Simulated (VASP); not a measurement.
Method: PBE GGA, VASP's PBE PAW potentials (set 64) (plane waves; VASP).

Input for VASP

### INCAR
```
SYSTEM = ZrC
PREC = Accurate
ENCUT = 600
EDIFF = 1E-7
NELM = 100
ALGO = Normal
LREAL = .FALSE.
LASPH = .TRUE.
ISMEAR = 1
SIGMA = 0.1
GGA = PE
LMAXMIX = 4
LWAVE = .FALSE.
LCHARG = .FALSE.
ISIF = 2
```

**KPOINTS**
```
kpoints
0
G
 12 12 12
0 0 0
```

### POSCAR
```
ZrC
1
    0.0000000000     2.3319254682     2.3554802709
    2.3554802709     0.0000000000     2.3554802709
    2.3554802709     2.3319254682     0.0000000000
Zr C
1 1
Direct
  0.0000000000   0.0000000000   0.0000000000
  0.5000000000   0.5000000000   0.5000000000
```

POTCAR, in this order: Zr_sv C (PBE.64 set). Program: vasp_std.

The resulting files:

### OSZICAR
```
       N       E                     dE             d eps       ncg     rms          rms(c)
DAV:   1     0.123594419932E+03    0.12359E+03   -0.98351E+03  3912   0.151E+03
DAV:   2    -0.160680126716E+02   -0.13966E+03   -0.13140E+03  4544   0.353E+02
DAV:   3    -0.226432795038E+02   -0.65753E+01   -0.64549E+01  5728   0.697E+01
DAV:   4    -0.229189926370E+02   -0.27571E+00   -0.27549E+00  5224   0.130E+01
DAV:   5    -0.229242553646E+02   -0.52627E-02   -0.52624E-02  5572   0.165E+00    0.213E+01
DAV:   6    -0.195981132364E+02    0.33261E+01   -0.16533E+01  4396   0.284E+01    0.816E+00
DAV:   7    -0.194686112894E+02    0.12950E+00   -0.76452E-01  4572   0.709E+00    0.596E+00
DAV:   8    -0.194616394508E+02    0.69718E-02   -0.13960E-01  4232   0.356E+00    0.144E+00
DAV:   9    -0.194575150966E+02    0.41244E-02   -0.31071E-02  4964   0.120E+00    0.467E-01
DAV:  10    -0.194578456267E+02   -0.33053E-03   -0.20268E-03  4452   0.583E-01    0.360E-01
DAV:  11    -0.194576625172E+02    0.18311E-03   -0.69522E-04  4428   0.215E-01    0.173E-02
DAV:  12    -0.194576610121E+02    0.15051E-05   -0.11647E-05  5740   0.385E-02    0.117E-02
DAV:  13    -0.194576606323E+02    0.37986E-06   -0.33814E-07  4656   0.607E-03    0.115E-03
DAV:  14    -0.194576606492E+02   -0.16970E-07   -0.20065E-08  2512   0.119E-03
   1 F= -.19457661E+02 E0= -.19457577E+02  d E =-.250414E-03
```

**OUTCAR**
```
------------------------ aborting loop because EDIFF is reached ----------------------------------------
  FORCE on cell =-STRESS in cart. coord.  units (eV):
  Direction    XX          YY          ZZ          XY          YZ          ZX
  --------------------------------------------------------------------------------------
  Total        0.1662117      0.7485892      0.1662117      0.0000000      0.0000000      0.0000000
  in kB       10.2912580     46.3500882     10.2912580      0.0000000      0.0000000      0.0000000
  external PRESSURE =      22.3108681 kB  Pullay stress =       0.0000000 kB
  volume of cell :       25.88
      direct lattice vectors                 reciprocal lattice vectors
     0.000000000  2.331925468  2.355480271    -0.212270935  0.214415086  0.212270935
     2.355480271  0.000000000  2.355480271     0.212270935 -0.214415086  0.212270935
     2.355480271  2.331925468  0.000000000     0.212270935  0.214415086 -0.212270935
 POSITION                                       TOTAL-FORCE (eV/Angst)
 -----------------------------------------------------------------------------------
      0.00000      0.00000      0.00000         0.000000     -0.000000      0.000000
      2.35548      2.33193      2.35548         0.000000      0.000000      0.000000
 -----------------------------------------------------------------------------------
    total drift:                                0.000000      0.000000      0.000000
  FREE ENERGIE OF THE ION-ELECTRON SYSTEM (eV)
  ---------------------------------------------------
  free  energy   TOTEN  =       -19.4576606492 eV

  energy  without entropy=      -19.4574102356  energy(sigma->0) =      -19.45757718
```
(Selected blocks of OUTCAR.)

**OUTCAR**
```
 val. band max:        9.7177566286   @ k =   0.4167   0.0000   0.3333

 cond. band min:       9.7378857913   @ k =   0.3333   0.0000   0.2500


 Fermi energy:         9.7261135634

 k-point     1 :       0.0000    0.0000    0.0000
  band No.  band energies     occupation
      1     -38.4433      2.00000
      2     -16.1542      2.00000
      3     -16.1542      2.00000
      4     -16.1474      2.00000
      5      -1.6667      2.00000
      6      10.5709     -0.00000
      7      10.5709     -0.00000
      8      10.6230     -0.00000
      9      10.7126     -0.00000
     10      10.7126     -0.00000
     11      10.8126     -0.00000
     12      12.4151      0.00000

 k-point     2 :       0.0833    0.0000   -0.0000
  band No.  band energies     occupation
      1     -38.4365      2.00000
      2     -16.2144      2.00000
      3     -16.1600      2.00000
      4     -16.1545      2.00000
      5      -1.5084      2.00000
      6       9.5352      2.02119
      7       9.7611      0.44661
      8       9.8113     -0.00448
      9      11.0219     -0.00000
     10      11.0658     -0.00000
     11      11.4460     -0.00000
     12      13.2450      0.00000

 k-point     3 :       0.1667    0.0000   -0.0000
  band No.  band energies     occupation
      1     -38.4178      2.00000
      2     -16.3809      2.00000
      3     -16.1760      2.00000
      4     -16.1682      2.00000
      5      -1.0616      2.00000
      6       8.2222      2.00000
      7       8.7359      2.00000
      8       8.7779      2.00000
      9      11.5019     -0.00000
     10      11.5318     -0.00000
     11      11.9461      0.00000
     12      14.7465      0.00000

 k-point     4 :       0.2500    0.0000   -0.0000
  band No.  band energies     occupation
      1     -38.3921      2.00000
      2     -16.6004      2.00000
      3     -16.1977      2.00000
      4     -16.1866      2.00000
      5      -0.4014      2.00000
      6       6.9059      2.00000
...
```

The compound is ZrC in the rock salt structure. This cell was strained or had an atom moved on purpose.
